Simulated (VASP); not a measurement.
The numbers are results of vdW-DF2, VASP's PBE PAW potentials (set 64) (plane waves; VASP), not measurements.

A VASP calculation is set up with these files.

### INCAR
```
SYSTEM  =  CdSe
PREC  =  Accurate; ENCUT  =  520; LREAL  =  .False.
LASPH  =  .True.
EDIFF  =  1E-7; NELM  =  100; ALGO  =  Normal
LMAXMIX  =  4
ISMEAR  =  1; SIGMA  =  0.1
GGA  =  ML; LUSE_VDW  =  .True.; AGGAC  =  0.0
ZAB_VDW  =  -1.8867
ISIF  =  2
LWAVE  =  .False.; LCHARG  =  .False.
```

### POSCAR
```
CdSe
1
    0.0000000000     3.2499260909     3.2499260909
    3.2499260909     0.0000000000     3.2499260909
    3.2499260909     3.2499260909     0.0000000000
Cd Se
1 1
Direct
  0.0000000000   0.0000000000   0.0000000000
  0.2500000000   0.2500000000   0.2500000000
```

**KPOINTS**
```
Automatic mesh
0
Gamma
10 10 10
0 0 0
```

POTCAR, in this order: Cd Se (PBE.64 set). Program: vasp_std.

What VASP printed:

### OUTCAR
```
 ion  position               nearest neighbor table
   1  0.000  0.000  0.000-   2 2.81   2 2.81   2 2.81   2 2.81
   2  0.250  0.250  0.250-   1 2.81   1 2.81   1 2.81   1 2.81
  LATTYP: Found a face centered cubic cell.
 ALAT       =     6.4998521818
 Subroutine PRICEL returns:
 Original cell was already a primitive cell.
 Subroutine GETGRP returns: Found 24 space group operations
The static configuration has the point symmetry T_d .
The dynamic configuration has the point symmetry T_d .
 Subroutine INISYM returns: Found 24 space group operations
 Subroutine IBZKPT returns following result:
 Found     47 irreducible k-points:

 Following reciprocal coordinates:
            Coordinates               Weight
  0.000000  0.000000  0.000000      1.000000
  0.100000  0.000000  0.000000      8.000000
  0.200000  0.000000  0.000000      8.000000
  0.300000  0.000000  0.000000      8.000000
  0.400000  0.000000  0.000000      8.000000
  0.500000  0.000000  0.000000      4.000000
  0.100000  0.100000  0.000000      6.000000
  0.200000  0.100000  0.000000     24.000000
  0.300000  0.100000  0.000000     24.000000
  0.400000  0.100000  0.000000     24.000000
  0.500000  0.100000  0.000000     24.000000
 -0.400000  0.100000  0.000000     24.000000
 -0.300000  0.100000  0.000000     24.000000
 -0.200000  0.100000  0.000000     24.000000
 -0.100000  0.100000  0.000000     12.000000
  0.200000  0.200000  0.000000      6.000000
  0.300000  0.200000  0.000000     24.000000
  0.400000  0.200000  0.000000     24.000000
  0.500000  0.200000  0.000000     24.000000
 -0.400000  0.200000  0.000000     24.000000
 -0.300000  0.200000  0.000000     24.000000
 -0.200000  0.200000  0.000000     12.000000
  0.300000  0.300000  0.000000      6.000000
  0.400000  0.300000  0.000000     24.000000
  0.500000  0.300000  0.000000     24.000000
 -0.400000  0.300000  0.000000     24.000000
 -0.300000  0.300000  0.000000     12.000000
  0.400000  0.400000  0.000000      6.000000
  0.500000  0.400000  0.000000     24.000000
 -0.400000  0.400000  0.000000     12.000000
  0.500000  0.500000  0.000000      3.000000
  0.300000  0.200000  0.100000     24.000000
  0.400000  0.200000  0.100000     48.000000
  0.500000  0.200000  0.100000     48.000000
 -0.400000  0.200000  0.100000     24.000000
  0.400000  0.300000  0.100000     24.000000
  0.500000  0.300000  0.100000     48.000000
 -0.400000  0.300000  0.100000     48.000000
 -0.300000  0.300000  0.100000     48.000000
 -0.200000  0.300000  0.100000     24.000000
   k-points           NKPTS =     47   k-points in BZ     NKDIM =     47   number of bands    NBANDS=     13
   number of dos      NEDOS =    301   number of ions     NIONS =      2
   total plane-waves  NPLWV =  46656
   dimension x,y,z NGX =    36 NGY =   36 NGZ =   36
   dimension x,y,z NGXF=    72 NGYF=   72 NGZF=   72
   ions per type =               1   1
   PREC   = accura    normal or accurate (medium, high low for compatibility)
   ISTART =      0    job   : 0-new  1-cont  2-samecut
   ICHARG =      2    charge: 1-file 2-atom 10-const
   ISPIN  =      1    spin polarized calculation?
   LNONCOLLINEAR =      F non collinear calculations
   LSORBIT =      F    spin-orbit coupling
   INIWAV =      1    electr: 0-lowe 1-rand  2-diag
   ENCUT  =  520.0 eV  38.22 Ry    6.18 a.u.   8.55  8.55  8.55*2*pi/ulx,y,z
   NELM   =    100;   NELMIN=  2; NELMDL= -5     # of ELM steps
   EDIFF  = 0.1E-06   stopping-criterion for ELM
   LREAL  =      F    real-space projection
   NLSPLINE    = F    spline interpolate recip. space projectors
   LMAXMIX     =    4 max onsite mixed and CHGCAR
...
```

File OSZICAR:
```
       N       E                     dE             d eps       ncg     rms          rms(c)
DAV:   1     0.112597601323E+03    0.11260E+03   -0.86853E+03  1230   0.121E+03
DAV:   2     0.448981911404E+01   -0.10811E+03   -0.10344E+03  1437   0.284E+02
DAV:   3    -0.674388884169E+00   -0.51642E+01   -0.51471E+01  1372   0.634E+01
DAV:   4    -0.707309743903E+00   -0.32921E-01   -0.32908E-01  1407   0.509E+00
DAV:   5    -0.707532156206E+00   -0.22241E-03   -0.22241E-03  1357   0.387E-01    0.413E+00
DAV:   6    -0.228616561800E+00    0.47892E+00   -0.96528E-01  1285   0.101E+01    0.337E+00
DAV:   7    -0.218116546754E+00    0.10500E-01   -0.13270E-01  1287   0.275E+00    0.159E+00
DAV:   8    -0.217881965922E+00    0.23458E-03   -0.98542E-03  1282   0.129E+00    0.215E-01
DAV:   9    -0.218006609516E+00   -0.12464E-03   -0.16595E-03  1397   0.471E-01    0.538E-02
DAV:  10    -0.218046345728E+00   -0.39736E-04   -0.16171E-04  1297   0.160E-01    0.357E-02
DAV:  11    -0.218060312835E+00   -0.13967E-04   -0.39292E-05  1272   0.660E-02    0.609E-03
DAV:  12    -0.218059514300E+00    0.79854E-06   -0.20517E-06  1387   0.912E-03    0.115E-03
DAV:  13    -0.218059348502E+00    0.16580E-06   -0.16666E-07  1275   0.423E-03    0.582E-04
DAV:  14    -0.218059317744E+00    0.30758E-07   -0.95813E-09   666   0.129E-03
   1 F= -.21805932E+00 E0= -.21813926E+00  d E =0.239818E-03
```

OUTCAR:
```
------------------------ aborting loop because EDIFF is reached ----------------------------------------
  FORCE on cell =-STRESS in cart. coord.  units (eV):
  Direction    XX          YY          ZZ          XY          YZ          ZX
  --------------------------------------------------------------------------------------
  Total       -0.8208047     -0.8208047     -0.8208047      0.0000000      0.0000000     -0.0000000
  in kB      -19.1557847    -19.1557847    -19.1557847      0.0000000      0.0000000     -0.0000000
  external PRESSURE =     -19.1557847 kB  Pullay stress =       0.0000000 kB
  volume of cell :       68.65
      direct lattice vectors                 reciprocal lattice vectors
     0.000000000  3.249926091  3.249926091    -0.153849653  0.153849653  0.153849653
     3.249926091  0.000000000  3.249926091     0.153849653 -0.153849653  0.153849653
     3.249926091  3.249926091  0.000000000     0.153849653  0.153849653 -0.153849653
  FREE ENERGIE OF THE ION-ELECTRON SYSTEM (eV)
  ---------------------------------------------------
  free  energy   TOTEN  =        -0.2180593177 eV

  energy  without entropy=       -0.2182991358  energy(sigma->0) =       -0.21813926
```
(Selected blocks of OUTCAR.)

**OUTCAR**
```
 val. band max:       -0.4750259281   @ k =   0.0000   0.0000   0.0000

 cond. band min:       0.3414884330   @ k =   0.1000   0.0000   0.0000


 Fermi energy:        -0.4584625893

 k-point     1 :       0.0000    0.0000    0.0000
  band No.  band energies     occupation
      1     -12.2852      2.00000
      2      -8.0437      2.00000
      3      -8.0437      2.00000
      4      -8.0437      2.00000
      5      -7.8526      2.00000
      6      -7.8526      2.00000
      7      -0.5613      2.05563
      8      -0.4750      1.27612
      9      -0.4750      1.27612
     10      -0.4750      1.27612
     11       5.3043      0.00000
     12       5.3043      0.00000
     13       5.3043      0.00000

 k-point     2 :       0.1000    0.0000    0.0000
  band No.  band energies     occupation
      1     -12.2644      2.00000
      2      -8.0377      2.00000
      3      -8.0377      2.00000
      4      -8.0224      2.00000
      5      -7.8529      2.00000
      6      -7.8529      2.00000
      7      -1.4414      2.00000
      8      -0.5295      1.92715
      9      -0.5295      1.92715
     10       0.3415     -0.00000
     11       5.0823      0.00000
     12       5.4045      0.00000
     13       5.4045      0.00000

 k-point     3 :       0.2000    0.0000    0.0000
  band No.  band energies     occupation
      1     -12.2097      2.00000
      2      -8.0229      2.00000
      3      -8.0229      2.00000
      4      -7.9574      2.00000
      5      -7.8525      2.00000
      6      -7.8525      2.00000
      7      -2.3397      2.00000
      8      -0.6649      2.01292
      9      -0.6649      2.01292
     10       1.0015     -0.00000
     11       4.9023      0.00000
     12       5.6163      0.00000
     13       5.6163      0.00000

 k-point     4 :       0.3000    0.0000    0.0000
  band No.  band energies     occupation
      1     -12.1417      2.00000
      2      -8.0072      2.00000
      3      -8.0072      2.00000
...
```

The compound is CdSe in the zinc blende structure, whereas wurtzite is the usual form. This cell is one point of a volume scan, at 1.06 of the reference volume. The run has no band gap: at Γ, bands 8 to 10 are degenerate and partly filled, so the printed valence maximum and conduction minimum don't bound a gap. Real CdSe is a semiconductor; the closed gap is a failure of this functional at this stretched volume.
